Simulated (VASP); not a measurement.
Computed with LDA (Ceperley-Alder, Perdew-Zunger), VASP's LDA PAW potentials (set 64) (plane waves; VASP).

A VASP calculation is set up with these files.

**POSCAR**
```
PbS
4.2144880
  0.0000000000   0.7071067880   0.7071067880
  0.7071067880   0.0000000000   0.7071067880
  0.7071067880   0.7071067880   0.0000000000
Pb S
1 1
Direct
  0.0000000000   0.0000000000   0.0000000000
  0.5000000000   0.5000000000   0.5000000000
```

INCAR:
```
ALGO = Normal
EDIFF = 1E-7
ENCUT = 400
ISIF = 2
ISMEAR = 0
LASPH = T
LCHARG = F
LMAXMIX = 4
LORBIT = 11
LREAL = F
LWAVE = T
NELM = 100
PREC = Accurate
SIGMA = 0.05
SYSTEM = PbS
```

### KPOINTS
```
kpoints
0
gamma
9 9 9
```

### KPOINTS_OPT
```
k-points along high-symmetry lines
16
Line-mode
Reciprocal
  0.000000   0.000000   0.000000 ! GAMMA
  0.500000   0.000000   0.500000 ! X

  0.500000   0.000000   0.500000 ! X
  0.625000   0.250000   0.625000 ! U

  0.375000   0.375000   0.750000 ! K
  0.000000   0.000000   0.000000 ! GAMMA

  0.000000   0.000000   0.000000 ! GAMMA
  0.500000   0.500000   0.500000 ! L

  0.500000   0.500000   0.500000 ! L
  0.500000   0.250000   0.750000 ! W

  0.500000   0.250000   0.750000 ! W
  0.500000   0.000000   0.500000 ! X
```

POTCAR, in this order: Pb_d S (LDA.64 set). Program: vasp_std.

Output of the run:

File OUTCAR:
```
 ion  position               nearest neighbor table
   1  0.000  0.000  0.000-   2 2.98   2 2.98   2 2.98   2 2.98   2 2.98   2 2.98
   2  0.500  0.500  0.500-   1 2.98   1 2.98   1 2.98   1 2.98   1 2.98   1 2.98
  LATTYP: Found a face centered cubic cell.
 ALAT       =     5.9601861454
 Subroutine PRICEL returns:
 Original cell was already a primitive cell.
 Subroutine GETGRP returns: Found 48 space group operations
The static configuration has the point symmetry O_h .
The dynamic configuration has the point symmetry O_h .
 Subroutine INISYM returns: Found 48 space group operations
 Subroutine IBZKPT returns following result:
 Found     35 irreducible k-points:

 Following reciprocal coordinates:
            Coordinates               Weight
  0.000000  0.000000  0.000000      1.000000
  0.111111  0.000000  0.000000      8.000000
  0.222222  0.000000  0.000000      8.000000
  0.333333  0.000000  0.000000      8.000000
  0.444444  0.000000  0.000000      8.000000
  0.111111  0.111111  0.000000      6.000000
  0.222222  0.111111  0.000000     24.000000
  0.333333  0.111111  0.000000     24.000000
  0.444444  0.111111  0.000000     24.000000
...
```

OSZICAR:
```
       N       E                     dE             d eps       ncg     rms          rms(c)
DAV:   1     0.144798689039E+03    0.14480E+03   -0.84079E+03   988   0.121E+03
DAV:   2     0.774310786494E+00   -0.14402E+03   -0.14103E+03  1100   0.329E+02
DAV:   3    -0.101712594570E+02   -0.10946E+02   -0.10875E+02  1250   0.967E+01
DAV:   4    -0.104235999083E+02   -0.25234E+00   -0.25227E+00  1132   0.178E+01
DAV:   5    -0.104341934013E+02   -0.10593E-01   -0.10593E-01  1384   0.329E+00    0.435E+00
DAV:   6    -0.997938466058E+01    0.45481E+00   -0.14637E+00  1464   0.944E+00    0.309E+00
DAV:   7    -0.997283797091E+01    0.65467E-02   -0.11384E-01  1046   0.192E+00    0.171E+00
DAV:   8    -0.996903825513E+01    0.37997E-02   -0.11870E-02  1124   0.125E+00    0.204E-01
DAV:   9    -0.996869727823E+01    0.34098E-03   -0.24347E-03  1436   0.430E-01    0.813E-02
DAV:  10    -0.996871931117E+01   -0.22033E-04   -0.14952E-04  1004   0.818E-02    0.476E-02
DAV:  11    -0.996871659375E+01    0.27174E-05   -0.16831E-05  1276   0.492E-02    0.935E-03
DAV:  12    -0.996871655929E+01    0.34456E-07   -0.58886E-07  1214   0.120E-02
   1 F= -.99687166E+01 E0= -.99687166E+01  d E =-.154695E-11
       N       E                     dE             ncg
       N       E                     dE             ncg
       N       E                     dE             ncg
```

**OUTCAR**
```
------------------------ aborting loop because EDIFF is reached ----------------------------------------
  FORCE on cell =-STRESS in cart. coord.  units (eV):
  Direction    XX          YY          ZZ          XY          YZ          ZX
  --------------------------------------------------------------------------------------
  Total       -1.0969500     -1.0969500     -1.0969500      0.0000000      0.0000000     -0.0000000
  in kB      -33.2030479    -33.2030479    -33.2030479      0.0000000      0.0000000     -0.0000000
  external PRESSURE =     -33.2030479 kB  Pullay stress =       0.0000000 kB
  volume of cell :       52.93
      direct lattice vectors                 reciprocal lattice vectors
     0.000000000  2.980093073  2.980093073    -0.167779995  0.167779995  0.167779995
     2.980093073  0.000000000  2.980093073     0.167779995 -0.167779995  0.167779995
     2.980093073  2.980093073  0.000000000     0.167779995  0.167779995 -0.167779995
  FREE ENERGIE OF THE ION-ELECTRON SYSTEM (eV)
  ---------------------------------------------------
  free  energy   TOTEN  =        -9.9687165593 eV

  energy  without entropy=       -9.9687165593  energy(sigma->0) =       -9.96871656

 total charge

# of ion       s       p       d       tot
------------------------------------------
    1        1.480   0.519   9.839  11.838
    2        1.352   2.308   0.000   3.659
--------------------------------------------------
tot          2.832   2.826   9.839  15.498
```
(Selected blocks of OUTCAR.)

The compound is PbS in the rock salt structure. This cell is one point of a volume scan, at 1.06 of the reference volume.
